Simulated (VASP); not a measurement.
Runs of VASP 6.6.1 on Ni5C2. The cell holds a slab with vacuum, 7 atoms: a = 2.492 Å, b = 2.492 Å, c = 29.136 Å, α = 90.00°, β = 90.00°, γ = 120.00°. The cell was built by a generator and needn't be a form met in nature.

```tsv
level	gap on the mesh (eV)	moment (μB)	largest force (eV/Å)
rev-vdW-DF2	none	(c)	0.31
vdW-DF	none	(a)	(b)
optB86b-vdW	none	3.31	0.33
vdW-DF2	none	3.15	0.33
optB88-vdW	none	3.24	0.20
```

Alike in all rows: task single point; potentials or basis VASP PAW PBE potentials, release 64 (Ni, C); spin collinear, ferromagnetic start; cell as given; k mesh 12 × 12 × 1; cutoff (eV) 520; smearing fermi-dirac 0.05 eV.

Task: Estimate the missing entries.

Result: (a) 3.28; (b) 0.13; (c) 3.30.

Caveats: the PAW data sets were made with another functional, which shifts forces and pressure a little.

A gap of «none» marks a metal or a gap under the smearing width.

Cost: 5 timed runs behind this (inputs of 7 atoms) needed 17 to 24 min of wall time each (median 18 min), on one MPI rank of Intel Xeon 6975P-C (Granite Rapids). The hosts were shared with other jobs, which can slow a run.
